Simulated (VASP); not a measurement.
The system is CaMg.

```
CELL_PARAMETERS angstrom
0.00000 2.67399 2.67399
2.67399 0.00000 2.67399
2.67399 2.67399 0.00000
ATOMIC_POSITIONS crystal
Ca 0.50000 0.50000 0.50000
Mg 0.00000 0.00000 0.00000
```

The cell was built by a generator and needn't be a form met in nature.

The cell isn't the ideal one: species swapped into the AgF type (Fm-3m, No. 225).

| Quantity | Value |
| --- | --- |
| Program | VASP 6.6.1 |
| Task | relaxation of cell and atoms |
| Functional | PBE |
| Potentials or basis | VASP PAW PBE potentials, release 64 (Ca_sv, Mg) |
| Cutoff | 600 eV |
| k mesh | 6 × 6 × 6 |
| Occupations | gaussian, width 0.1 eV |
| Spin | no spin polarisation |

At the start: pressure 34.8 GPa; volume 19.12 Å³/atom.

Q: How do energy, volume and symmetry change on relaxing?

A: Over 5 steps the energy falls by 1140.6 meV/atom and the volume is 35.99 Å³/atom (+88.2 %); space group Fm-3m (No. 225, to 0.05 Å).

Step by step:
| step | energy change (eV) | largest force (eV/Å) | pressure (GPa) | volume (Å³) |
| --- | --- | --- | --- | --- |
| 1 | 0.0000 | 0.0000 | 34.85 | 38.24 |
| 2 | -2.2518 | 0.0000 | 1.78 | 66.18 |
| 3 | -2.2764 | 0.0000 | 0.67 | 69.45 |
| 4 | -2.2664 | 0.0000 | -1.01 | 76.31 |
| 5 | -2.2812 | 0.0000 | -0.04 | 71.98 |

Final structure:
```
CELL_PARAMETERS angstrom
0.00000 3.30160 3.30160
3.30160 0.00000 3.30160
3.30160 3.30160 0.00000
ATOMIC_POSITIONS crystal
Ca 0.50000 0.50000 0.50000
Mg 0.00000 0.00000 0.00000
```

Caveat: the volume moved by over 15 % at a fixed basis, so the end points are rough.

Run time: the PBE cell relaxation behind this (2 atoms in its input) took 39 s of wall time on one MPI rank of Intel Xeon 6975P-C (Granite Rapids). Launch command: `mpirun -np 1 vasp_std > vasp.out`. The host was shared with other jobs, which can slow a run.
